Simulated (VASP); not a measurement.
Computed with PBE GGA, VASP's PBE PAW potentials (set 64) (plane waves; VASP 6.6.1).

VASP ran on this input.

### POSCAR
```
PbO
5.0422390
  0.7870971606   0.0000000000   0.0000000000
  0.0000000000   0.7907885763   0.0000000000
  0.0000000000   0.0000000000   1.0000000000
Pb O
2 2
direct
  0.5000000000   0.0000000000   0.7650000000
  0.0000000000   0.5000000000   0.2350000000
  0.5000000000   0.5000000000   0.0000000000
  0.0101980000   0.0000000000   0.0000000000
```

### INCAR
```
SYSTEM = PbO
PREC = Accurate
ENCUT = 520
EDIFF = 1E-6
NELM = 100
ALGO = Normal
LREAL = .FALSE.
LASPH = .TRUE.
ISMEAR = -5
GGA = PE
LMAXMIX = 4
LWAVE = .FALSE.
LCHARG = .FALSE.
ISIF = 2
```

### KPOINTS
```
Automatic mesh
0
Gamma
5 5 4
0 0 0
```

POTCAR, in this order: Pb_d O (PBE.64 set). Program: vasp_std.

Problem. Estimate the energy per atom (σ→0), pressure, largest force.

Solution. 
The energy per atom (σ→0) is -5.354 eV/atom, the pressure comes out as 4.51 GPa and the largest force comes out as 0.451 eV/Å.

**OSZICAR**
```
...
DAV:   9    -0.214149980014E+02    0.40157E-01   -0.25098E-01  2528   0.421E+00    0.249E-01
DAV:  10    -0.214174867570E+02   -0.24888E-02   -0.19585E-02  2008   0.971E-01    0.116E-01
DAV:  11    -0.214172814219E+02    0.20534E-03   -0.37146E-03  2648   0.518E-01    0.502E-02
DAV:  12    -0.214173090437E+02   -0.27622E-04   -0.33497E-04  1688   0.131E-01    0.526E-02
DAV:  13    -0.214172759270E+02    0.33117E-04   -0.28933E-04  2648   0.169E-01    0.952E-03
DAV:  14    -0.214172746536E+02    0.12734E-05   -0.28875E-05  2136   0.412E-02    0.573E-03
DAV:  15    -0.214172745816E+02    0.71987E-07   -0.64529E-06  1984   0.263E-02
   1 F= -.21417275E+02 E0= -.21417275E+02  d E =0.000000E+00
```

The compound is PbO in a slightly distorted litharge structure: a and b are unequal, and one O atom is moved off its ideal site along a, which adds to the forces. The cell was not relaxed at this level. The run is one of a series of settings (ISMEAR = -5, SIGMA removed against the base run), some of them coarse on purpose.
